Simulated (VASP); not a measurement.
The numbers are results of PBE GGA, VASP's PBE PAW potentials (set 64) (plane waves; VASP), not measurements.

VASP ran on this input.

**POSCAR**
```
TlBr
1
    4.0480300652     0.0000000000    -0.0000000000
    0.0000000000     4.0480300652    -0.0000000000
   -0.0000000000     0.0000000000     4.0480300652
Tl Br
1 1
Direct
  0.0000000000   0.0000000000   0.0000000000
  0.5000000000   0.5000000000   0.5000000000
```

### KPOINTS
```
Automatic mesh
0
Gamma
6 6 6
0 0 0
```

**INCAR**
```
SYSTEM = TlBr
PREC = Accurate
ENCUT = 480
EDIFF = 1E-6
NELM = 100
ALGO = Normal
LREAL = .FALSE.
LASPH = .TRUE.
ISMEAR = 0
SIGMA = 0.05
GGA = PE
LMAXMIX = 4
LWAVE = .FALSE.
LCHARG = .FALSE.
IBRION = 2
ISIF = 3
NSW = 60
EDIFFG = -0.01
```

POTCAR, in this order: Tl_d Br (PBE.64 set). Program: vasp_std.

Output of the run:

File OSZICAR:
```
       N       E                     dE             d eps       ncg     rms          rms(c)
DAV:   1     0.946269118183E+02    0.94627E+02   -0.95511E+03   592   0.116E+03
DAV:   2    -0.177314123718E+01   -0.96400E+02   -0.93582E+02   692   0.237E+02
DAV:   3    -0.582586014963E+01   -0.40527E+01   -0.40459E+01   650   0.429E+01
DAV:   4    -0.584702391278E+01   -0.21164E-01   -0.21162E-01   644   0.382E+00
DAV:   5    -0.584722900970E+01   -0.20510E-03   -0.20510E-03   662   0.378E-01    0.257E+00
DAV:   6    -0.557411343924E+01    0.27312E+00   -0.47419E-01   640   0.372E+00    0.150E+00
DAV:   7    -0.554456820184E+01    0.29545E-01   -0.15227E-01   572   0.187E+00    0.831E-01
DAV:   8    -0.554529118555E+01   -0.72298E-03   -0.18742E-02   614   0.990E-01    0.133E-01
DAV:   9    -0.554511904928E+01    0.17214E-03   -0.15453E-03   664   0.222E-01    0.806E-02
DAV:  10    -0.554527876880E+01   -0.15972E-03   -0.35960E-04   572   0.109E-01    0.217E-02
DAV:  11    -0.554527510817E+01    0.36606E-05   -0.40303E-05   638   0.457E-02    0.538E-03
DAV:  12    -0.554527592824E+01   -0.82007E-06   -0.33452E-06   578   0.117E-02
   1 F= -.55452759E+01 E0= -.55452759E+01  d E =-.554528E+01
       N       E                     dE             d eps       ncg     rms          rms(c)
DAV:   1    -0.554569368462E+01   -0.41858E-03   -0.76464E-03   560   0.729E-01    0.114E-01
DAV:   2    -0.554535324131E+01    0.34044E-03   -0.68419E-04   560   0.202E-01    0.365E-02
DAV:   3    -0.554530161253E+01    0.51629E-04   -0.18948E-04   572   0.109E-01    0.265E-02
DAV:   4    -0.554529828028E+01    0.33323E-05   -0.44962E-06   572   0.156E-02    0.243E-03
DAV:   5    -0.554529814407E+01    0.13622E-06   -0.10850E-06   298   0.805E-03
   2 F= -.55452981E+01 E0= -.55452981E+01  d E =-.222158E-04
```

File OUTCAR:
```
------------------------ aborting loop because EDIFF is reached ----------------------------------------
  FORCE on cell =-STRESS in cart. coord.  units (eV):
  Direction    XX          YY          ZZ          XY          YZ          ZX
  --------------------------------------------------------------------------------------
  Total        0.0072044      0.0072044      0.0072044      0.0000000      0.0000000      0.0000000
  in kB        0.1737579      0.1737579      0.1737579      0.0000000      0.0000000      0.0000000
  external PRESSURE =       0.1737579 kB  Pullay stress =       0.0000000 kB
  volume of cell :       66.43
      direct lattice vectors                 reciprocal lattice vectors
     4.049997798  0.000000000 -0.000000000     0.246913714  0.000000000 -0.000000000
    -0.000000000  4.049997798 -0.000000000    -0.000000000  0.246913714  0.000000000
     0.000000000 -0.000000000  4.049997798     0.000000000  0.000000000  0.246913714
  FREE ENERGIE OF THE ION-ELECTRON SYSTEM (eV)
  ---------------------------------------------------
  free  energy   TOTEN  =        -5.5452981441 eV

  energy  without entropy=       -5.5452981441  energy(sigma->0) =       -5.54529814

 reached required accuracy - stopping structural energy minimisation
```
(Selected blocks of OUTCAR.)

File CONTCAR:
```
TlBr
   1.00000000000000
     4.0499977983330222    0.0000000000000000   -0.0000000000000000
    -0.0000000000000000    4.0499977983330222   -0.0000000000000000
     0.0000000000000000   -0.0000000000000000    4.0499977983330222
  Tl              Br
     1     1
Direct
     0.0000000000000000    0.0000000000000000    0.0000000000000000
     0.5000000000000000    0.5000000000000000    0.5000000000000000
```

The structure comes from a computed database's TlBr entry (Pm-3m); how it stands against other phases isn't given here. This run relaxes it. Symmetry was kept, so distortions that lower it aren't found. The start is the result of an earlier pass.
